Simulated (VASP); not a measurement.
Calculation: r2SCAN meta-GGA, VASP's PBE PAW potentials (set 64) (plane waves; VASP 6.6.1).

VASP input:

File POSCAR:
```
SiC(110) slab
1
    5.0469366740     0.0000000000     0.0000000000
    0.0000000000     5.3248207096     0.0000000000
    0.0000000000     0.0000000000    24.1950375618
Si C
12 12
Direct
  0.0179843162   0.8842984626   0.6500389300
  0.5179843162   0.6157015374   0.6500389300
  0.9974036743   0.4155360440   0.5973985913
  0.4974036743   0.0844639560   0.5973985913
  0.0007255336   0.9156887580   0.5314325121
  0.5007255336   0.5843112420   0.5314325121
  0.0007255336   0.4156887580   0.4685674879
  0.5007255336   0.0843112420   0.4685674879
  0.9974036743   0.9155360440   0.4026014087
  0.4974036743   0.5844639560   0.4026014087
  0.0179843162   0.3842984626   0.3499610700
  0.5179843162   0.1157015374   0.3499610700
  0.3608793601   0.9128655118   0.6572617703
  0.8608793601   0.5871344882   0.6572617703
  0.3714423134   0.4138186246   0.5960789531
  0.8714423134   0.0861813754   0.5960789531
  0.3765648025   0.9182754177   0.5318085635
  0.8765648025   0.5817245823   0.5318085635
  0.3765648025   0.4182754177   0.4681914365
  0.8765648025   0.0817245823   0.4681914365
  0.3714423134   0.9138186246   0.4039210469
  0.8714423134   0.5861813754   0.4039210469
  0.3608793601   0.4128655118   0.3427382297
  0.8608793601   0.0871344882   0.3427382297
```

### KPOINTS
```
Regular mesh
0
Gamma
  4 4 1
```

INCAR:
```
SYSTEM = SiC(110) slab
PREC = Normal
ENCUT = 450
EDIFF = 1E-6
NELM = 100
ALGO = Normal
LREAL = Auto
LASPH = .TRUE.
ISMEAR = 0
SIGMA = 0.05
METAGGA = R2SCAN
LMIXTAU = .TRUE.
LWAVE = .FALSE.
LCHARG = .FALSE.
NELMIN = 4
LDIPOL = .TRUE.
IDIPOL = 3
DIPOL = 0.5 0.5 0.5
LVHAR = .TRUE.
LORBIT = 11
```

POTCAR, in this order: Si C (PBE.64 set). Program: vasp_std. Read from the step before: WAVECAR.

What VASP printed:

File OUTCAR:
```
 ion  position               nearest neighbor table
   1  0.018  0.884  0.650-  13 1.75  14 1.78  16 1.85   3 2.80   5 2.88   2 2.90   2 2.90   4 2.93
                             3 3.10   4 3.11
   2  0.518  0.616  0.650-  14 1.75  13 1.78  15 1.85   4 2.80   6 2.88   1 2.90   1 2.90   3 2.93
                             4 3.10   3 3.11
   3  0.997  0.416  0.597-  14 1.85  16 1.87  15 1.89  18 1.92   1 2.80   2 2.93   4 3.08   4 3.08
                             5 3.10   1 3.10   6 3.10   5 3.10   2 3.11   7 3.12   6 3.13
   4  0.497  0.084  0.597-  13 1.85  15 1.87  16 1.89  17 1.92   2 2.80   1 2.93   3 3.08   3 3.08
                             6 3.10   2 3.10   5 3.10   6 3.10   1 3.11   8 3.12   5 3.13
   5  0.001  0.916  0.531-  20 1.87  18 1.89  17 1.90  16 1.92   1 2.88   7 3.07   7 3.07   6 3.08
                             6 3.08   8 3.08   8 3.08   3 3.10   4 3.10   3 3.10   9 3.12   4 3.13
   6  0.501  0.584  0.531-  19 1.87  17 1.89  18 1.90  15 1.92   2 2.88   8 3.07   8 3.07   5 3.08
                             5 3.08   7 3.08   7 3.08   4 3.10   3 3.10   4 3.10  10 3.12   3 3.13
   7  0.001  0.416  0.469-  18 1.87  20 1.89  19 1.90  22 1.92  11 2.88   5 3.07   5 3.07   8 3.08
                             8 3.08   6 3.08   6 3.08   9 3.10  10 3.10   9 3.10   3 3.12  10 3.13
   8  0.501  0.084  0.469-  17 1.87  19 1.89  20 1.90  21 1.92  12 2.88   6 3.07   6 3.07   7 3.08
                             7 3.08   5 3.08   5 3.08  10 3.10   9 3.10  10 3.10   4 3.12   9 3.13
   9  0.997  0.916  0.403-  24 1.85  22 1.87  21 1.89  20 1.92  11 2.80  12 2.93  10 3.08  10 3.08
                             7 3.10  11 3.10   8 3.10   7 3.10  12 3.11   5 3.12   8 3.13
  10  0.497  0.584  0.403-  23 1.85  21 1.87  22 1.89  19 1.92  12 2.80  11 2.93   9 3.08   9 3.08
                             8 3.10  12 3.10   7 3.10   8 3.10  11 3.11   6 3.12   7 3.13
  11  0.018  0.384  0.350-  23 1.75  24 1.78  22 1.85   9 2.80   7 2.88  12 2.90  12 2.90  10 2.93
                             9 3.10  10 3.11
  12  0.518  0.116  0.350-  24 1.75  23 1.78  21 1.85  10 2.80   8 2.88  11 2.90  11 2.90   9 2.93
                            10 3.10   9 3.11
...
```

**OSZICAR**
```
       N       E                     dE             d eps       ncg     rms          rms(c)
DAV:   1    -0.222281495191E+03   -0.22228E+03   -0.38338E-07   666   0.418E-03    0.725E-05
DAV:   2    -0.222281489070E+03    0.61218E-05   -0.46523E-08   672   0.148E-03    0.643E-05
DAV:   3    -0.222281467619E+03    0.21451E-04   -0.92289E-08   650   0.202E-03    0.407E-05
DAV:   4    -0.222281483190E+03   -0.15571E-04   -0.10102E-07   650   0.210E-03    0.467E-05
DAV:   5    -0.222281488197E+03   -0.50063E-05   -0.38440E-08   642   0.137E-03    0.430E-05
DAV:   6    -0.222281478489E+03    0.97073E-05   -0.60141E-08   642   0.162E-03    0.206E-05
DAV:   7    -0.222281476800E+03    0.16897E-05   -0.72825E-08   642   0.192E-03    0.163E-05
DAV:   8    -0.222281478717E+03   -0.19177E-05   -0.23137E-08   634   0.968E-04    0.165E-05
DAV:   9    -0.222281478957E+03   -0.23952E-06   -0.63322E-09   610   0.610E-04
   1 F= -.22228148E+03 E0= -.22228148E+03  d E =-.307074E-11
```

### OUTCAR
```
------------------------ aborting loop because EDIFF is reached ----------------------------------------
  FORCE on cell =-STRESS in cart. coord.  units (eV):
  Direction    XX          YY          ZZ          XY          YZ          ZX
  --------------------------------------------------------------------------------------
  Total        4.8498766      6.0389590     -0.3701518      0.0000000      0.0000000      0.0000000
  in kB       11.9503912     14.8803628     -0.9120765      0.0000000      0.0000000      0.0000000
  external PRESSURE =       8.6395592 kB  Pullay stress =       0.0000000 kB
  volume of cell :      650.22
      direct lattice vectors                 reciprocal lattice vectors
     5.046936674  0.000000000  0.000000000     0.198139994  0.000000000  0.000000000
     0.000000000  5.324820710  0.000000000     0.000000000  0.187799750  0.000000000
     0.000000000  0.000000000 24.195037562     0.000000000  0.000000000  0.041330789
 POSITION                                       TOTAL-FORCE (eV/Angst)
 -----------------------------------------------------------------------------------
      0.09077      4.70873     15.72772         0.002423      0.003235     -0.002847
      2.61423      3.27850     15.72772         0.002423     -0.003235     -0.002847
      5.03383      2.21265     14.45408         0.000546     -0.000978     -0.026783
      2.51036      0.44976     14.45408         0.000546      0.000978     -0.026783
      0.00366      4.87588     12.85803         0.007278      0.012588     -0.009003
      2.52713      3.11135     12.85803         0.007278     -0.012588     -0.009003
      0.00366      2.21347     11.33701         0.007278      0.012588      0.009003
      2.52713      0.44894     11.33701         0.007278     -0.012588      0.009003
      5.03383      4.87507      9.74096         0.000546     -0.000978      0.026783
      2.51036      3.11217      9.74096         0.000546      0.000978      0.026783
      0.09077      2.04632      8.46732         0.002423      0.003235      0.002847
      2.61423      0.61609      8.46732         0.002423     -0.003235      0.002847
      1.82134      4.86085     15.90247        -0.012396     -0.018849      0.005766
      4.34480      3.12639     15.90247        -0.012396      0.018849      0.005766
      1.87465      2.20351     14.42215         0.000347     -0.002444     -0.003083
      4.39811      0.45890     14.42215         0.000347      0.002444     -0.003083
      1.90050      4.88965     12.86713         0.001801     -0.010525      0.015910
      4.42397      3.09758     12.86713         0.001801      0.010525      0.015910
      1.90050      2.22724     11.32791         0.001801     -0.010525     -0.015910
      4.42397      0.43517     11.32791         0.001801      0.010525     -0.015910
      1.87465      4.86592      9.77288         0.000347     -0.002444      0.003083
      4.39811      3.12131      9.77288         0.000347      0.002444      0.003083
      1.82134      2.19843      8.29256        -0.012396     -0.018849     -0.005766
      4.34480      0.46398      8.29256        -0.012396      0.018849     -0.005766
 -----------------------------------------------------------------------------------
    total drift:                               -0.050694      0.000000     -0.000001
  FREE ENERGIE OF THE ION-ELECTRON SYSTEM (eV)
  ---------------------------------------------------
  free  energy   TOTEN  =      -222.2814789567 eV

  energy  without entropy=     -222.2814789567  energy(sigma->0) =     -222.28147896

 total charge

# of ion       s       p       d       tot
------------------------------------------
    1        0.748   0.981   0.000   1.729
    2        0.748   0.981   0.000   1.729
    3        0.702   0.973   0.000   1.675
    4        0.702   0.973   0.000   1.675
    5        0.705   0.968   0.000   1.673
    6        0.705   0.968   0.000   1.673
    7        0.705   0.968   0.000   1.673
    8        0.705   0.968   0.000   1.673
    9        0.702   0.973   0.000   1.675
   10        0.702   0.973   0.000   1.675
   11        0.748   0.981   0.000   1.729
   12        0.748   0.981   0.000   1.729
   13        0.874   1.676   0.000   2.549
   14        0.874   1.676   0.000   2.549
   15        0.860   1.711   0.000   2.571
   16        0.860   1.711   0.000   2.571
   17        0.854   1.704   0.000   2.558
   18        0.854   1.704   0.000   2.558
   19        0.854   1.704   0.000   2.558
   20        0.854   1.704   0.000   2.558
   21        0.860   1.711   0.000   2.571
   22        0.860   1.711   0.000   2.571
   23        0.874   1.676   0.000   2.549
   24        0.874   1.676   0.000   2.549
--------------------------------------------------
tot         18.969  32.051   0.000  51.020
```
(Selected blocks of OUTCAR.)

At this cut-off the stress carries a Pulay error, which pulls relaxed volumes low.

The cell is a thin slab with vacuum, built from SiC (wurtzite, the rare 2H polytype): (110) face.
